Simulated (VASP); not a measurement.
VASP runs on CoGa (atoms displaced from the space group 221 structure) share one base input (PBE GGA, plane waves, VASP's PBE PAW potentials (set 64)) and change the settings named in each case.

### POSCAR
```
CoGa
5.760
  0.5000000000   0.0000000000   0.0000000000
  0.0000000000   0.5000000000   0.0000000000
  0.0000000000   0.0000000000   0.5000000000
Ga Co
1 1
Cart
  0.2484090000   0.2661530000   0.2441595000
  0.0015910000  -0.0161530000   0.0058405000
```

INCAR:
```
! general
SYSTEM =CoGa
PREC   =Accurate
ENCUT  =300   ! plane-wave cut-off (eV)
LREAL  =F   ! projection in real space or not
LASPH  =T

! electronic loop
EDIFF  =1E-6   ! SCF stop (eV)
NELM   =100   ! most electronic steps
ALGO   =Normal   ! blocked Davidson
LMAXMIX=4   ! l cut-off of mixed one-centre charges

! smearing
ISMEAR =0   ! Gaussian
SIGMA  =0.1

! functional
GGA    =PE   ! PBE

! ions
ISIF   =2   ! forces and stress, cell fixed

! output
LWAVE  =F
LCHARG =F
```

### KPOINTS
```
Automatic mesh
0
Gamma
9 9 9
0 0 0
```

POTCAR, in this order: Ga_d Co (PBE.64 set). Program: vasp_std.

```tsv
change	E(σ→0) (eV/atom)	pressure (GPa)	largest force (eV/Å)	−TS (eV)
base run	-5.1795	3.66	1.268	-0.0059
GGA = PS	-5.8206	-4.39	1.183	-0.0062
GGA_COMPAT = .FALSE., LNONCOLLINEAR = .TRUE., LSORBIT = .TRUE., MAGMOM = 0.0 0.0 0.0 0.0 0.0 0.0, program vasp_ncl	-5.1868	3.76	1.268	-0.0059
KPOINTS 1×1×1 Γ-centred mesh	-3.6534	5.55	5.387	0.0000
```
 Energies of different potentials or functionals have different zeros.  At 300 eV the pressure can carry a Pulay error.

Left out are runs that ran out of time, are held back, or changed the cell or the kind of run, fixed moments of cells without a moment, rows past the twelfth, gaps on odd meshes, pressures of charged cells and columns that move by less than the noise.

The structure is a typed CoGa crystal. The cell was not relaxed at this level, its atoms were moved at random.
